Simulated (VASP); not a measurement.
```
CELL_PARAMETERS angstrom
      0.00000     2.65344     2.68846
      2.69759     0.00000     2.68846
      2.69759     2.65344     0.00000
ATOMIC_POSITIONS crystal
  Mg 0.00000 0.00000 0.00000
  Se 0.49161 0.50839 0.50839
```

The base run (VASP): PBE GGA, plane waves, VASP's PBE PAW potentials (set 64). Numerical set-up: 400 eV cut-off, 8×8×8 Γ-centred mesh, Gaussian smearing of 0.050 eV, potentials Mg Se.

One setting is varied; ΔE counts from the most expensive setting. The base run took about 10 core-seconds. Times come from single runs on busy shared machines, so they are rough: good to a factor of about 2.

Pressures at a finite cut-off, here 400 eV, hold a Pulay part, which wasn't tested here.

```tsv
setting	cost over the base run	electronic steps	ΔE (meV/atom)	pressure (GPa)
KPOINTS 1×1×1 Γ-centred mesh	about 1/4	12	6310.1	61.40
KPOINTS 3×3×3 Γ-centred mesh	about 1/4	12	162.6	7.75
KPOINTS 5×5×5 Γ-centred mesh	about 1/2	12	10.2	6.00
base run	reference	12	0.3	5.86
KPOINTS 11×11×11 Γ-centred mesh	about 2 times	12	0.0	5.85
KPOINTS 13×13×13 Γ-centred mesh	about 3 times	12	0.0	5.85
KPOINTS 14×14×14 Γ-centred mesh	about 4 times	12	0.0	5.85
```

Left out are runs that failed, have no time on record or changed the cell.

The compound is MgSe in the rock salt structure. The cell was not relaxed at this level, it is distorted from the ideal structure.
